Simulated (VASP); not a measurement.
# Si31Pb (a cell with a defect) in VASP: a series of runs, part 2 of 2

VASP 6.6.1.

### Step 3. Single point, HSE06

Contents of POSCAR:

```
Si31Pb
1.0
   -5.4271200000      5.4271200000      5.4271200000
    5.4271200000     -5.4271200000      5.4271200000
    5.4271200000      5.4271200000     -5.4271200000
Pb Si
1 31
Direct
    0.7500000000      0.7500000000      0.7500000000
    0.0027678724      0.0027678724      0.2560944527
    0.2500000000      0.2500000000      0.7500000000
    0.4966734197      0.4966734197      0.2439055473
    0.0027678724      0.2560944527      0.0027678724
    0.2439055473      0.4966734197      0.4966734197
    0.4972321276      0.7500000000      0.0033265803
    0.7500000000      0.0033265803      0.4972321276
    0.2500000000      0.7500000000      0.2500000000
    0.4972321276      0.0033265803      0.7500000000
    0.7500000000      0.2500000000      0.2500000000
    0.0033265803      0.4972321276      0.7500000000
    0.4966734197      0.2439055473      0.4966734197
    0.7500000000      0.4972321276      0.0033265803
    0.0033265803      0.7500000000      0.4972321276
    0.2560944527      0.0027678724      0.0027678724
    0.4773682688      0.4773682688      0.4773682688
    0.7500000000      0.7500000000      0.0226317312
    0.0016863505      0.0016863505      0.5035018403
    0.2481845102      0.2481845102     -0.0035018403
    0.7500000000      0.0226317312      0.7500000000
   -0.0035018403      0.2481845102      0.2481845102
    0.2518154898      0.4983136495      0.7500000000
    0.4983136495      0.7500000000      0.2518154898
    0.0016863505      0.5035018403      0.0016863505
    0.2518154898      0.7500000000      0.4983136495
    0.5035018403      0.0016863505      0.0016863505
    0.7500000000      0.2518154898      0.4983136495
    0.2481845102     -0.0035018403      0.2481845102
    0.4983136495      0.2518154898      0.7500000000
    0.7500000000      0.4983136495      0.2518154898
    0.0226317312      0.7500000000      0.7500000000
```

Contents of INCAR.step1:

```
ALGO     = Normal         # electronic algorithm
EDIFF    = 1E-5           # SCF threshold, eV
ENCUT    = 520            # plane-wave cutoff, eV
GGA      = PE             # functional
ISIF     = 2              # what is computed and relaxed
ISMEAR   = 0              # smearing method
LASPH    = True           # aspherical terms in the spheres
LCHARG   = False          # write CHGCAR
LREAL    = Auto         
LUSENCCL = False        
LWAVE    = True           # write WAVECAR
NBANDS   = 91             # bands
NELM     = 60             # most SCF steps
PREC     = Accurate       # precision mode
SIGMA    = 0.01           # smearing width, eV
```

Contents of INCAR.step2:

```
ALGO     = Normal         # electronic algorithm
EDIFF    = 1E-7           # SCF threshold, eV
ENCUT    = 520            # plane-wave cutoff, eV
GGA      = PE             # functional
HFSCREEN = 0.2079         # screening, 1/A
ISIF     = 2              # what is computed and relaxed
ISMEAR   = 0              # smearing method
ISTART   = 1            
LASPH    = True           # aspherical terms in the spheres
LCHARG   = False          # write CHGCAR
LHFCALC  = True           # exact exchange
LREAL    = Auto         
LUSENCCL = False        
LWAVE    = False          # write WAVECAR
NBANDS   = 91             # bands
NELM     = 60             # most SCF steps
PREC     = Accurate       # precision mode
PRECFOCK = Fast         
SIGMA    = 0.01           # smearing width, eV
```

Contents of KPOINTS:

```
k-points
0
Gamma
  2 2 2
```

Potentials or basis: VASP PAW PBE potentials, release 64 (Pb_d, Si).

Command:

```bash
cat potpaw_PBE.64/Pb_d/POTCAR potpaw_PBE.64/Si/POTCAR > POTCAR
cp INCAR.step1 INCAR
mpirun -np 1 vasp_std > vasp.out
cp INCAR.step2 INCAR
mpirun -np 1 vasp_std > vasp.out
```

OUTCAR:

```text
EDIFF = 1E-7
   ENCUT = 520
   GGA = PE
   HFSCREEN = 0.2079
   ISIF = 2
   ISMEAR = 0
   ISTART = 1
   LASPH = True
   LHFCALC = True
   LREAL = Auto
   NELM = 60
   PREC = Accurate
   PRECFOCK = Fast

 ion  position               nearest neighbor table
   1  0.750  0.750  0.750-  17 2.56  18 2.56  21 2.56  32 2.56
   2  0.003  0.003  0.256-  18 2.32  19 2.33  22 2.35  29 2.35
   3  0.250  0.250  0.750-  23 2.33  30 2.33  19 2.33  20 2.33
   4  0.497  0.497  0.244-  17 2.32  20 2.33  24 2.35  31 2.35
   5  0.003  0.256  0.003-  21 2.32  25 2.33  22 2.35  20 2.35
   6  0.244  0.497  0.497-  17 2.32  22 2.33  23 2.35  26 2.35
[... 24 lines left out ...]
  31  0.750  0.498  0.252-  11 2.33  14 2.33  15 2.35   4 2.35
  32  0.023  0.750  0.750-  12 2.32  15 2.32  16 2.32   1 2.56

  LATTYP: Found a body centered cubic cell.
 ALAT       =    10.8542400000

  Lattice vectors:

 A1 = (  -5.4271200000,   5.4271200000,   5.4271200000)
 A2 = (   5.4271200000,  -5.4271200000,   5.4271200000)
 A3 = (   5.4271200000,   5.4271200000,  -5.4271200000)

Analysis of symmetry for initial positions (statically):
=====================================================================
 Subroutine PRICEL returns:
 Original cell was already a primitive cell.

 Routine SETGRP: Setting up the symmetry group for a
 body centered cubic supercell.

 Subroutine GETGRP returns: Found 24 space group operations
 (whereof  6 operations were pure point group operations)
 out of a pool of 48 trial point group operations.

The static configuration has the point symmetry C_3v.
 The point group associated with its full space group is T_d .

Analysis of symmetry for dynamics (positions and initial velocities):
=====================================================================
 Subroutine PRICEL returns:
 Original cell was already a primitive cell.

[... 177 lines left out ...]
   NKREDZ  =     1    reduce k-point grid by
   AEXX    =    0.2500 exact exchange contribution
   HFSCREEN=    0.2079 screening length (either q_TF or 0.3 A-1)
   HFSCREENC=   0.2079 screening length for correlation (either q_TF or 0.3 A-1)
   ENCUTFOCK=  -1.0 apply spherical cutoff to Coloumb kernel
   IVDW    =     0    specifies the selected vdW correction
   LEPSILON=     F    determine dielectric tensor
   LRPA    =     F    only Hartree local field effects (RPA)
 non-spin polarized calculation
 Gauss-broadening in eV      SIGMA  =   0.01
  energy-cutoff  :      520.00
  volume of cell :      639.39
 maximum number of plane-waves:     17309
 NGX is ok and might be reduce to    70
  NGX = 36; NGY = 36; NGZ = 36

 number of electron     138.0000001 magnetization

 Free energy of the ion-electron system (eV)
  ---------------------------------------------------
  ext. energy  EPLUGINS =         0.00000000
  ---------------------------------------------------
  free energy    TOTEN  =      -197.14034173 eV

  energy without entropy =     -197.14034173  energy(sigma->0) =     -197.14034173

 E-fermi :   5.8619     XC(G=0):  -7.9238

 val. band max:        5.8002299416   @ k =   0.0000   0.0000   0.0000
 cond. band min:       6.7053293180   @ k =   0.0000   0.0000   0.0000
 fundamental gap:      0.9050993763
 Fermi energy:         5.8618544845

 k-point     1 :       0.0000    0.0000    0.0000
  band No.  band energies     occupation
      1     -12.3819      2.00000
      2     -12.3819      2.00000
      3     -12.3819      2.00000
      4     -12.2512      2.00000
      5     -12.2512      2.00000
      6      -7.7304      2.00000
[... 241 lines left out ...]
     80       9.4037      0.00000
     81       9.4632      0.00000
 [bands above 81 left out]

------------------------ aborting loop because EDIFF is reached ----------------------------------------

  FORCE on cell =-STRESS in cart. coord.  units (eV):
  Direction    XX          YY          ZZ          XY          YZ          ZX
  --------------------------------------------------------------------------------------
  -------------------------------------------------------------------------------------
  Total       10.2720271     10.2720271     10.2720271     -0.0000000      0.0000000      0.0000000
  in kB       25.7394032     25.7394032     25.7394032     -0.0000000      0.0000000      0.0000000
  external PRESSURE =      25.7394032 kB  Pullay stress =       0.0000000 kB

 VOLUME and BASIS-vectors are now :
 -----------------------------------------------------------------------------
  energy-cutoff  :      520.00
  volume of cell :      639.39
      direct lattice vectors                 reciprocal lattice vectors
    -5.427120000  5.427120000  5.427120000     0.000000000  0.092129896  0.092129896
     5.427120000 -5.427120000  5.427120000     0.092129896  0.000000000  0.092129896
     5.427120000  5.427120000 -5.427120000     0.092129896  0.092129896  0.000000000

 POSITION                                       TOTAL-FORCE (eV/Angst)
 -----------------------------------------------------------------------------------
      4.07034      4.07034      4.07034        -0.000000     -0.000000     -0.000000
      1.38986      1.38986     -1.35981        -0.000838     -0.000838     -0.002960
      4.07034      4.07034     -1.35678        -0.000000     -0.000000     -0.000000
      1.32370      1.32370      4.06731         0.000838      0.000838     -0.002960
      1.38986     -1.35981      1.38986        -0.000838     -0.002960     -0.000838
      4.06731      1.32370      1.32370        -0.002960      0.000838      0.000838
[... 24 lines left out ...]
      0.00070      2.73256      5.40812        -0.006007      0.002907     -0.002907
      8.01785      0.12283      0.12283         0.029049     -0.029049     -0.029049
 -----------------------------------------------------------------------------------
    total drift:                               -0.000175     -0.000061     -0.000115

  FREE ENERGIE OF THE ION-ELECTRON SYSTEM (eV)
  ---------------------------------------------------
  free  energy   TOTEN  =      -197.1403417336 eV

  energy  without entropy=     -197.1403417336  energy(sigma->0) =     -197.14034173
```

OUTCAR.step1:

```text
EDIFF = 1E-5
   ENCUT = 520
   GGA = PE
   ISIF = 2
[... 549 lines left out ...]
      1.38986     -1.35981      1.38986        -0.000335      0.012542     -0.000335
      4.06731      1.32370      1.32370         0.012542      0.000335      0.000335
[... 24 lines left out ...]
      0.00070      2.73256      5.40812         0.008600      0.003085     -0.003085
      8.01785      0.12283      0.12283        -0.053576      0.053576      0.053576
 -----------------------------------------------------------------------------------
    total drift:                                0.000002      0.000002      0.000003

  FREE ENERGIE OF THE ION-ELECTRON SYSTEM (eV)
  ---------------------------------------------------
  free  energy   TOTEN  =      -169.8723954324 eV

  energy  without entropy=     -169.8723954324  energy(sigma->0) =     -169.87239543
```

OSZICAR.step1:

```text
N       E                     dE             d eps       ncg     rms          rms(c)
DAV:   1     0.514171929571E+03    0.51417E+03   -0.54193E+04   546   0.129E+03
DAV:   2    -0.108910627000E+03   -0.62308E+03   -0.58355E+03   617   0.230E+02
DAV:   3    -0.171020939053E+03   -0.62110E+02   -0.61008E+02   724   0.722E+01
DAV:   4    -0.172941348330E+03   -0.19204E+01   -0.19094E+01   684   0.144E+01
DAV:   5    -0.173038022199E+03   -0.96674E-01   -0.96556E-01   828   0.328E+00    0.197E+01
DAV:   6    -0.170782575455E+03    0.22554E+01   -0.15960E+00   662   0.382E+00    0.120E+01
DAV:   7    -0.169857174740E+03    0.92540E+00   -0.28887E+00   668   0.426E+00    0.894E-01
DAV:   8    -0.169865424525E+03   -0.82498E-02   -0.28656E-01   678   0.175E+00    0.434E-01
DAV:   9    -0.169871314129E+03   -0.58896E-02   -0.21653E-02   676   0.492E-01    0.268E-01
DAV:  10    -0.169871866187E+03   -0.55206E-03   -0.16195E-03   716   0.114E-01    0.142E-01
DAV:  11    -0.169872403533E+03   -0.53735E-03   -0.95511E-04   609   0.106E-01    0.474E-02
DAV:  12    -0.169872389789E+03    0.13743E-04   -0.82724E-05   652   0.326E-02    0.155E-02
DAV:  13    -0.169872395432E+03   -0.56431E-05   -0.12663E-05   422   0.124E-02
   1 F= -.16987240E+03 E0= -.16987240E+03  d E =-.293901E-12
```

Wall time 12 min (1 × NVIDIA H100 80GB with 1 thread of AMD EPYC 7R13 (Zen 3), shared host); peak memory 1.6 GiB.

Results:

* Free energy: -197.1403 eV
* Pressure: 2.6 GPa
* Largest force: 0.050 eV/Å
* Band gap on the k mesh: 0.91 eV

Forces in eV/Å, atoms in the order of the input:
```
Pb   0.000  0.000  0.000
Si  -0.001 -0.001 -0.003
Si   0.000  0.000  0.000
Si   0.001  0.001 -0.003
Si  -0.001 -0.003 -0.001
Si  -0.003  0.001  0.001
Si  -0.001  0.003  0.001
Si   0.003  0.001 -0.001
Si   0.000  0.000  0.000
Si  -0.001  0.001  0.003
Si   0.000  0.000  0.000
Si   0.001 -0.001  0.003
Si   0.001 -0.003  0.001
Si   0.003 -0.001  0.001
Si   0.001  0.003 -0.001
Si  -0.003 -0.001 -0.001
Si   0.029  0.029  0.029
Si  -0.029 -0.029  0.029
Si   0.003  0.003  0.006
Si  -0.003 -0.003  0.006
Si  -0.029  0.029 -0.029
Si   0.006 -0.003 -0.003
Si  -0.003  0.003 -0.006
Si   0.003 -0.006 -0.003
Si   0.003  0.006  0.003
Si  -0.003 -0.006  0.003
Si   0.006  0.003  0.003
Si  -0.006 -0.003  0.003
Si  -0.003  0.006 -0.003
Si   0.003 -0.003 -0.006
Si  -0.006  0.003 -0.003
Si   0.029 -0.029 -0.029
```

Levels at points of the mesh, in eV from the valence-band top:
| k point | band 66 | band 67 | band 68 | band 69 | band 70 | band 71 | band 72 | band 73 |
| --- | --- | --- | --- | --- | --- | --- | --- | --- |
| (0.00, 0.00, 0.00) | -1.21 | 0.00 | 0.00 | 0.00 | 0.91 | 1.17 | 1.17 | 1.17 |
| (0.50, 0.00, 0.00) | -1.53 | -1.25 | -0.51 | -0.21 | 1.58 | 1.77 | 2.41 | 2.45 |
| (0.50, 0.50, 0.50) | -1.46 | -0.99 | -0.99 | -0.99 | 1.55 | 1.55 | 1.60 | 1.64 |

Caveat: the PAW data sets were made with another functional, which shifts forces and pressure a little; spin-orbit coupling is left out, which moves the levels of the heavy elements.
